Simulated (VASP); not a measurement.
A convergence study with VASP on Fe3Ge (space group Pm-3m): one setting is varied, all else stays as given below, so the limit is that of these other settings. Each run relaxes cell and ions from the cell shown.

```yaml
crystal:
  lattice:
    - [3.66050, 0.00000, 0.00000]
    - [0.00000, 3.66050, 0.00000]
    - [0.00000, 0.00000, 3.66050]
  atoms:
    - { symbol: Fe, position: [0.00000, 0.50000, 0.50000] }
    - { symbol: Fe, position: [0.50000, 0.00000, 0.50000] }
    - { symbol: Fe, position: [0.50000, 0.50000, 0.00000] }
    - { symbol: Ge, position: [0.00000, 0.00000, 0.00000] }
```

All values below come from PBEsol GGA, VASP's PBE PAW potentials (set 64) (plane waves; VASP). The tightest run used: 550 eV cut-off, 12×12×12 Γ-centred mesh, first-order Methfessel-Paxton smearing of 0.10 eV, potentials Fe Ge_d.

```json
[
 {"setting": "2×2×2 mesh", "relaxed volume (Å³/atom)": "11.732", "E (eV/atom)": "-7.9600", "moment (μB)": "7.053", "irreducible k-points": "4"},
 {"setting": "3×3×3 mesh", "relaxed volume (Å³/atom)": "11.494", "E (eV/atom)": "-8.0519", "moment (μB)": "6.087", "irreducible k-points": "4"},
 {"setting": "4×4×4 mesh", "relaxed volume (Å³/atom)": "11.519", "E (eV/atom)": "-8.0691", "moment (μB)": "6.300", "irreducible k-points": "10"}
]
```

**Question.** These are the cheaper rows. Estimate the results at 12×12×12 mesh, and how far the last row shown lies from them.

**Answer.** 
```json
[
 {"quantity": "relaxed volume (Å³/atom)", "tightest run": "11.503", "last row shown is off by": "0.016"},
 {"quantity": "E (eV/atom)", "tightest run": "-8.0591", "last row shown is off by": "-0.0101"},
 {"quantity": "moment (μB)", "tightest run": "6.216", "last row shown is off by": "0.084"}
]
```

Left out are rungs that failed or repeat a setting and relaxations that didn't move; long series are thinned to 24 rows.

The structure comes from a computed database's Fe3Ge entry (Pm-3m); how it stands against other phases isn't given here. The spin order is the one that the start imposed; others were not tried in this run.
